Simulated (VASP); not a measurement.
Level of theory: PBE GGA, VASP's PBE PAW potentials (set 64) (plane waves; VASP).

VASP input:

KPOINTS:
```
Regular mesh
0
gamma
  17 17 17
```

**POSCAR**
```
NbN
2.2113190
  0.0000000000   1.0000000000   1.0000000000
  1.0000000000   0.0000000000   1.0000000000
  1.0000000000   1.0000000000   0.0000000000
Nb N
1 1
Direct
  0.5000000000   0.5000000000   0.5000000000
  0.0000000000   0.0000000000   0.0000000000
```

**INCAR**
```
SYSTEM = NbN
PREC = Accurate
ENCUT = 400
EDIFF = 1E-6
NELM = 100
ALGO = Normal
LREAL = .FALSE.
LASPH = .TRUE.
ISMEAR = -1
SIGMA = 0.1
GGA = PE
LMAXMIX = 4
LWAVE = .FALSE.
LCHARG = .FALSE.
ISIF = 2
```

POTCAR, in this order: Nb_sv N (PBE.64 set). Program: vasp_std.

The run wrote:

File OSZICAR:
```
       N       E                     dE             d eps       ncg     rms          rms(c)
DAV:   1     0.127809157664E+03    0.12781E+03   -0.91946E+03  4298   0.120E+03
DAV:   2    -0.145905924566E+02   -0.14240E+03   -0.13748E+03  5175   0.422E+02
DAV:   3    -0.237872864244E+02   -0.91967E+01   -0.90048E+01  8070   0.839E+01
DAV:   4    -0.239831508303E+02   -0.19586E+00   -0.19365E+00  5166   0.970E+00
DAV:   5    -0.239892630776E+02   -0.61122E-02   -0.61111E-02  7101   0.154E+00    0.127E+01
DAV:   6    -0.207099737937E+02    0.32793E+01   -0.15708E+01  6199   0.366E+01    0.473E+00
DAV:   7    -0.205693238991E+02    0.14065E+00   -0.97239E-01  5690   0.960E+00    0.277E+00
DAV:   8    -0.205557880876E+02    0.13536E-01   -0.18239E-01  6192   0.420E+00    0.674E-01
DAV:   9    -0.205535390389E+02    0.22490E-02   -0.28809E-02  5776   0.147E+00    0.439E-01
DAV:  10    -0.205535004019E+02    0.38637E-04   -0.22097E-03  5991   0.590E-01    0.136E-01
DAV:  11    -0.205534247887E+02    0.75613E-04   -0.52764E-04  5517   0.226E-01    0.342E-02
DAV:  12    -0.205534205641E+02    0.42246E-05   -0.20343E-05  5513   0.471E-02    0.289E-03
DAV:  13    -0.205534206551E+02   -0.91031E-07   -0.59826E-07  3529   0.987E-03
   1 F= -.20553421E+02 E0= -.20537782E+02  d E =-.312774E-01
```

### OUTCAR
```
------------------------ aborting loop because EDIFF is reached ----------------------------------------
  FORCE on cell =-STRESS in cart. coord.  units (eV):
  Direction    XX          YY          ZZ          XY          YZ          ZX
  --------------------------------------------------------------------------------------
  Total       -0.5696627     -0.5696627     -0.5696627      0.0000000     -0.0000000      0.0000000
  in kB      -42.2030842    -42.2030842    -42.2030842      0.0000000     -0.0000000      0.0000000
  external PRESSURE =     -42.2030842 kB  Pullay stress =       0.0000000 kB
  volume of cell :       21.63
      direct lattice vectors                 reciprocal lattice vectors
     0.000000000  2.211319000  2.211319000    -0.226109394  0.226109394  0.226109394
     2.211319000  0.000000000  2.211319000     0.226109394 -0.226109394  0.226109394
     2.211319000  2.211319000  0.000000000     0.226109394  0.226109394 -0.226109394
  FREE ENERGIE OF THE ION-ELECTRON SYSTEM (eV)
  ---------------------------------------------------
  free  energy   TOTEN  =       -20.5534206551 eV

  energy  without entropy=      -20.5221432385  energy(sigma->0) =      -20.53778195
```
(Selected blocks of OUTCAR.)

**OUTCAR**
```
 val. band max:       13.6649819157   @ k =   0.2941   0.0000   0.0000

 cond. band min:      13.6739496605   @ k =  -0.2941   0.2353   0.0588


 Fermi energy:        13.6712724542

 k-point     1 :       0.0000    0.0000    0.0000
  band No.  band energies     occupation
      1     -42.7289      2.00000
      2     -18.4055      2.00000
      3     -18.4055      2.00000
      4     -18.4055      2.00000
      5      -3.8168      2.00000
      6      10.4009      2.00000
      7      10.4009      2.00000
      8      10.4009      2.00000
      9      11.7290      2.00000
     10      11.7290      2.00000
     11      11.7290      2.00000
     12      13.5441      1.56212
     13      13.5441      1.56212

 k-point     2 :       0.0588    0.0000    0.0000
  band No.  band energies     occupation
      1     -42.7247      2.00000
      2     -18.4412      2.00000
      3     -18.4083      2.00000
      4     -18.4083      2.00000
      5      -3.7429      2.00000
      6       9.9858      2.00000
      7      10.0848      2.00000
      8      10.0848      2.00000
      9      11.8608      2.00000
     10      11.8608      2.00000
     11      11.9604      2.00000
     12      13.8996      0.18503
     13      13.8996      0.18503

 k-point     3 :       0.1176    0.0000    0.0000
  band No.  band energies     occupation
      1     -42.7128      2.00000
      2     -18.5429      2.00000
      3     -18.4167      2.00000
      4     -18.4167      2.00000
      5      -3.5324      2.00000
      6       9.1328      2.00000
      7       9.4344      2.00000
      8       9.4344      2.00000
      9      12.1507      2.00000
     10      12.1507      2.00000
     11      12.3197      2.00000
     12      14.7470      0.00004
     13      14.7470      0.00004

 k-point     4 :       0.1765    0.0000    0.0000
  band No.  band energies     occupation
      1     -42.6947      2.00000
      2     -18.6941      2.00000
      3     -18.4297      2.00000
...
```

At this cut-off the stress carries a Pulay error, which pulls relaxed volumes low.

The structure comes from a computed database's NbN entry; how it stands against other phases isn't given here. The cell was not relaxed at this level. VASP warned that the highest band is occupied, so more bands are needed.
